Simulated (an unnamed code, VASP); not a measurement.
**AlGaP2: VASP beside the unnamed code**

One calculation is typed for both programs; each brings its own data sets. How far apart do they land? Of the first pair: The structure shown is the start of the unnamed-code relaxation below; VASP solves that cell, so the two are compared at the walk's first step.

Method: plane waves, with VASP 6.6.1 beside it; LDA, in the unnamed code.

### 1. The starting structure

The cell holds 16 atoms: 4 Al, 8 P and 4 Ga. Cell: a = 3.854 Å, b = 3.854 Å, c = 21.804 Å, α = 90.0°, β = 90.0°, γ = 90.0°. It derives from AlP and GaP. As first built, before any earlier steps moved the atoms or strained the cell (in the runner's words): kind superlattice; a AlP; b GaP; planes_each 8; in_plane_lattice_ang 5.4505. The structure's axis is c.

### 2. The unnamed code: relaxation, LDA

The unnamed code runs on its default PAW (the set named soft_2) files.

The two programs are compared at the cell with which this relaxation starts, whose forces are those of its first step.

Contents of input.yaml:

```yaml
crystal:
  lattice:
    - [3.8540855109, 0.0, 0.0]
    - [0.0, 3.8540855109, 0.0]
    - [0.0, 0.0, 21.8041]
  atoms:
    - { symbol: Al, position: [0.0, 0.0, 0.0] }
    - { symbol: P, position: [0.5, 0.0, 0.0625060195] }
    - { symbol: Al, position: [0.5, 0.5, 0.125012039] }
    - { symbol: P, position: [0.0, 0.5, 0.1875180585] }
    - { symbol: Al, position: [0.0, 0.0, 0.250024078] }
    - { symbol: P, position: [0.5, 0.0, 0.3125300976] }
    - { symbol: Al, position: [0.5, 0.5, 0.3750361171] }
    - { symbol: P, position: [0.0, 0.5, 0.4375421366] }
    - { symbol: Ga, position: [0.0, 0.0, 0.5000481561] }
    - { symbol: P, position: [0.5, 0.0, 0.5625421366] }
    - { symbol: Ga, position: [0.5, 0.5, 0.6250361171] }
    - { symbol: P, position: [0.0, 0.5, 0.6875300976] }
    - { symbol: Ga, position: [0.0, 0.0, 0.750024078] }
    - { symbol: P, position: [0.5, 0.0, 0.8125180585] }
    - { symbol: Ga, position: [0.5, 0.5, 0.875012039] }
    - { symbol: P, position: [0.0, 0.5, 0.9375060195] }
kpoints:
  mp_grid: { grid: [6, 6, 2] }
scf:
  occupations: { method: fermi_dirac, width: 0.02 }
  n_extra_bands: 16
hamiltonian:
  xc: lda
  pseudopotentials: { kind: paw }
output:
  forces: true
relax:
  f_tol: 0.03
  max_steps: 40
  cell: { fix: [a, b, angles] }
```

Command:

```console
dft run input.yaml --threads 4 --pin off --max-ram 11264MiB --backend cpu --events-out ev --progress --plain --runs-dir out
```

Numbers of over 12 decimals in the logs are rounded to 6 here.

The program printed:

```text
Warning: the atoms were moved onto the symmetric positions of the space group found under crystal.symmetry.tolerance 1.0e-5 (fractional; no operation is sought that the atoms, as they stand in a round, miss by more than twice it, and no atom is moved by as much as it), and the run uses the moved positions. Before a round's move an operation carried an atom to 2.63e-4 Å from where it should land, the largest such dist [...]
scf.n_extra_bands = 16 over 52 filled bands (N_el = 104.0): the run solves 68 bands
Engine: dft, x86_64-unknown-linux-gnu
Pseudopotentials: kind: paw
Pseudopotential: Al, paw, valence charge 3, recommended cutoff 420 eV (normal), Al.paw
Pseudopotential: P, paw, valence charge 5, recommended cutoff 420 eV (normal), P.paw
Pseudopotential: Ga, paw, valence charge 13, recommended cutoff 420 eV (normal), Ga.paw
Functional definition: SPW92
  exchange = slater_x
  correlation = pw_c
Crystal: 16 atoms, lattice volume = 323.878 Å³
Basis set: ecut = 420 eV, 6345 PW (Γ)
Bands: 68, of which v1, the nominal top of the filled ones, is band 52 counted from 1 (51 counted from 0)
Symmetry: 8 space group operations
Space group: P-4m2 (ITA 115), of the structure as read, at distance tolerance 6.9e-5 Å
k-points: 20 of 72
Non-local potential: Al, projectors of the file, l = 0: 2, l = 1: 2, l = 2: 1
Non-local potential: P, projectors of the file, l = 0: 2, l = 1: 2, l = 2: 2
Non-local potential: Ga, projectors of the file, l = 0: 2, l = 1: 2, l = 2: 3, l = 3: 1
PAW form: soft (Blöchl's): semilocal exchange-correlation on the pseudo side does not see the compensation charge
PAW frozen core: Al, regenerated for the run's functional, and the local potential with it (the file was generated under x = pbe(κ = 0.804, μ = 0.219515), c = pbe(β = 0.066725))
PAW frozen core: P, regenerated for the run's functional, and the local potential with it (the file was generated under x = pbe(κ = 0.804, μ = 0.219515), c = pbe(β = 0.066725))
PAW frozen core: Ga, regenerated for the run's functional, and the local potential with it (the file was generated under x = pbe(κ = 0.804, μ = 0.219515), c = pbe(β = 0.066725))
PAW one-centre angular grid: Al, 110 points (default); XC on 64 Gauss nodes
PAW one-centre angular grid: P, 110 points (default); XC on 64 Gauss nodes
PAW one-centre angular grid: Ga, 590 points (default); XC on 64 Gauss nodes
Initial density: superposition of atomic densities (neutral atoms: chi_scale 0, normalization atom), corrected by the library's trained network
Initial wavefunctions: pseudopotential atomic-orbital guess
Functional: x = slater, c = lda
SCF iter   1: F=—  HF=-22695.172951 eV  |F-HF|=—  |Δ(HF+E_count)|=         —  Δρ=5.61e-3  dr2=1.05e-1  ethr=1.77e-3  ⟨swp⟩=9.1  Hψ=6560  notcnv=0  defer=20
preconditioner: auto → Resta (q_TF=auto, 2.258 Å⁻¹)  ε∞=4.0  [insulator: Δε(μ)=1.257 eV  Ē_g=12.216 eV  σ=0.020 eV  W_gap=1.00  n_scr=58 (ndim 8)  ℏωp=21.0 eV  f_vac=0.000  D(μ)=0.00/eV (n_scr^D=0)  ε∞_Penn≈4.0]
SCF iter   2: F=—  HF=-22695.149511 eV  |F-HF|=—  |Δ(HF+E_count)|=   2.34e-2  Δρ=3.03e-3  dr2=2.87e-2  ethr=1.01e-4  ⟨swp⟩=2.4  Hψ=2172  notcnv=0  defer=163
SCF iter   3: F=—  HF=-22695.142478 eV  |F-HF|=—  |Δ(HF+E_count)|=   7.03e-3  Δρ=5.05e-4  dr2=7.83e-4  ethr=2.76e-5  ⟨swp⟩=2.3  Hψ=1903  notcnv=0  defer=170
SCF iter   4: F=—  HF=-22695.142208 eV  |F-HF|=—  |Δ(HF+E_count)|=   2.70e-4  Δρ=2.19e-4  dr2=1.26e-4  ethr=7.53e-7  ⟨swp⟩=2.0  Hψ=2254  notcnv=0  defer=170
SCF iter   5: F=—  HF=-22695.142158 eV  |F-HF|=—  |Δ(HF+E_count)|=   4.94e-5  Δρ=6.38e-5  dr2=1.70e-5  ethr=1.21e-7  ⟨swp⟩=2.0  Hψ=2139  notcnv=0  defer=170
[...]
iter 5 did not close the SCF: its close was put off for the readings that it lacked (scf_convergence_deferred on its scf_iter line)
SCF iter   5: F=-22695.175464 eV  HF=-22695.175464 eV  |F-HF|=8.82e-8  |Δ(HF+E_count)|=   1.48e-5  Δρ=2.09e-5  dr2=1.32e-6  ethr=1.28e-8  ⟨swp⟩=2.0  Hψ=2389  notcnv=0
SCF iter   6: F=-22695.175464 eV  HF=-22695.175464 eV  |F-HF|=5.32e-9  |Δ(HF+E_count)|=   1.78e-7  Δρ=4.71e-6  dr2=6.44e-8  ethr=1.27e-9  ⟨swp⟩=3.0  Hψ=5073  notcnv=0
SCF 2 converged in 6 iterations: F = -22695.175464 eV  dr2 = 6.44e-8
relax step   2: F+E_penalty+E_count = -22695.17546388 eV  Δ(F+E_penalty+E_count) = -3.347e-2 eV  max|allowed force component| = 5.876e-3 eV/Å  Δτ_max = 0.0331 Å  P = -0.694 GPa  Ω = 319.737 Å³  energy of the carried Pulay correction = +1.168e-3 eV  fix = [a, b, alpha, beta, gamma]  reactions: a -0.949, b -0.949 GPa  (6 SCF iters, dr2 threshold 1.60e-6 eV, accepted)
[...]
relax step   3: F+E_penalty+E_count = -22695.17585683 eV  Δ(F+E_penalty+E_count) = -3.929e-4 eV  max|allowed force component| = 8.759e-4 eV/Å  Δτ_max = 0.0005 Å  P = -0.570 GPa  Ω = 319.277 Å³  energy of the carried Pulay correction = +1.298e-3 eV  fix = [a, b, alpha, beta, gamma]  reactions: a -0.857, b -0.857 GPa  (6 SCF iters, dr2 threshold 8.53e-8 eV, accepted)
[...]
relax step   4: F+E_penalty+E_count = -22695.17474078 eV  Δ(F+E_penalty+E_count) = +1.116e-3 eV  max|allowed force component| = 8.719e-4 eV/Å  Δτ_max = 0.0000 Å  P = -0.574 GPa  Ω = 319.277 Å³  fix = [a, b, alpha, beta, gamma]  reactions: a -0.859, b -0.859 GPa  stress off target by 3.95e-3 GPa on what of the cell is left free  SCF on the basis re-selected at this cell (its energy is not comparable with the rows above)  (6 SCF iters)
basis re-selected at this cell: Δ(F+E_penalty+E_count) = +1.116e-3 eV, ΔP = -0.004 GPa vs the last step (what re-selecting the basis moved, of the pressure what is left beyond the Pulay correction that the steps carried, after the strain that the cell walked since its last selection, with what the two solves' SCF thresholds leave and, on support functions, any second-order correction that the steps lacked; it is no measure of the basis error at this ecutwfc). The dense FFT grid was sized anew with the basis: this SCF ran on 27×27×144 points, the steps before it on 27×27×150, so part of this shift can come from that change (see relax.cell in the input reference). [rest of the remark cut]
SCF converged after 6 iterations
Free energy (F): -22695.174741 eV
Harris-Foulkes:  -22695.174741 eV  (|F-HF|=1.09e-11)
Internal energy: -22695.174741 eV  (E = F + TS)
E sigma→0 (E₀):  -22695.174741 eV
Fermi energy:    6.713396 eV
--- Per-component energies (eV) ---
  E_band       = -259.389199
  E_kinetic    = 1127.164813
  E_local      = -18705.721967  (includes V_loc(G=0)·N_el)
  E_nonlocal   = 2035.226084
  E_hartree    = 8932.741564
  E_xc         = -925.348545
  E_vxc        = -842.852840  (∫ρ·V_xc dr)
  E_paw        = -13746.014213  (= ΣΔE_a)
  E_vpaw       = -1738.687990  (= ΣTr[D̂ρ^β])
  E_aug_tail   = -0.000482  (compensation charges beyond the density's cutoff)
  E_ewald      = -1421.297591
  E_core_change = 8.075598  (= ΣΔE_core)
  E_smearing   = -0.000000  (= −TS)
  E_closure    = 0.000000  (closes the sum)
  Σ components = -22695.174741   (vs F -22695.174741, Δ=0.00e0)
--- Forces (eV/Å), atoms counted from 1 ---
  atom   1  Al    -0.00000000    -0.00000000    -0.00087190
  atom   2  P      0.00000000     0.00000000    -0.00052011
  atom   3  Al    -0.00000000    -0.00000000     0.00065041
  atom   4  P      0.00000000     0.00000000    -0.00000000
  atom   5  Al    -0.00000000    -0.00000000    -0.00065041
  atom   6  P      0.00000000     0.00000000     0.00052011
  atom   7  Al    -0.00000000    -0.00000000     0.00087190
  atom   8  P      0.00000000     0.00000000     0.00035905
  atom   9  Ga    -0.00000000    -0.00000000    -0.00050410
  atom  10  P      0.00000000     0.00000000     0.00027912
  atom  11  Ga    -0.00000000    -0.00000000    -0.00027467
  atom  12  P      0.00000000     0.00000000    -0.00000000
  atom  13  Ga    -0.00000000    -0.00000000     0.00027467
  atom  14  P      0.00000000     0.00000000    -0.00027912
  atom  15  Ga    -0.00000000    -0.00000000     0.00050410
  atom  16  P      0.00000000     0.00000000    -0.00035905
  max |Σ_I F_I| component: 9.56e-17 eV/Å
--- Stress (GPa, compression-positive) ---
       -0.858812       0.000000       0.000000
        0.000000      -0.858812       0.000000
        0.000000       0.000000      -0.003946
  P = ⅓ Tr σ = -0.5739 GPa (-5.739 kbar)
--- Relaxed structure (3 steps of the walk, 3 accepted, 1 SCFs on fresh bases) ---
  F+E_penalty+E_count = -22695.17474078 eV   max|allowed force component| = 8.719e-4 eV/Å   (the final SCF, on the basis selected at the relaxed cell)
  cell:  # Å, volume = 319.2775 Å³
    - [3.8540855109, 0, 0]
    - [0, 3.8540855109, 0]
    - [0, 0, 21.494412]
  atoms:
    - { symbol: Al, position: [2.0781556749956367e-19, 0, -0.00131744] }
    - { symbol: P, position: [0.5, 0, 0.061592] }
    - { symbol: Al, position: [0.5, 0.5, 0.124553] }
    - { symbol: P, position: [0, 0.5, 0.187524] }
    - { symbol: Al, position: [0, 0, 0.250495] }
    - { symbol: P, position: [0.5, 0, 0.313456] }
    - { symbol: Al, position: [0.5, 0.5, 0.376366] }
    - { symbol: P, position: [-2.40740362282707e-19, 0.5, 0.439075] }
    - { symbol: Ga, position: [-2.1134676958504282e-19, 0, 0.501388] }
    - { symbol: P, position: [0.5, 0, 0.563468] }
    - { symbol: Ga, position: [0.5, 0.5, 0.625487] }
    - { symbol: P, position: [0, 0.5, 0.687524] }
    - { symbol: Ga, position: [0, 0, 0.749562] }
    - { symbol: P, position: [0.5, 0, 0.811580] }
    - { symbol: Ga, position: [0.5, 0.5, 0.873660] }
    - { symbol: P, position: [2.407403622827055e-19, 0.5, 0.935973] }
```

Elapsed: 16 s, on 4 threads of Intel Xeon 6975P-C (Granite Rapids), shared host; peak memory 0.97 GiB.

(Part 1 of 2 ends here.)

[Lines on the potential files, build, host, timing and source positions are cut from VASP's logs without a mark.]

[Logs are printed without paths, hosts, clocks, repeated set-up lines and the standing remarks that a program may print on its own settings, such as how far it seeks lower states.]

[Hosts, paths, dates, database ids (printed as entryN), source tags and the programs' standing remarks are cut or masked in the printed files.]

[VASP runs that did not converge can be left out without a line of their own.]
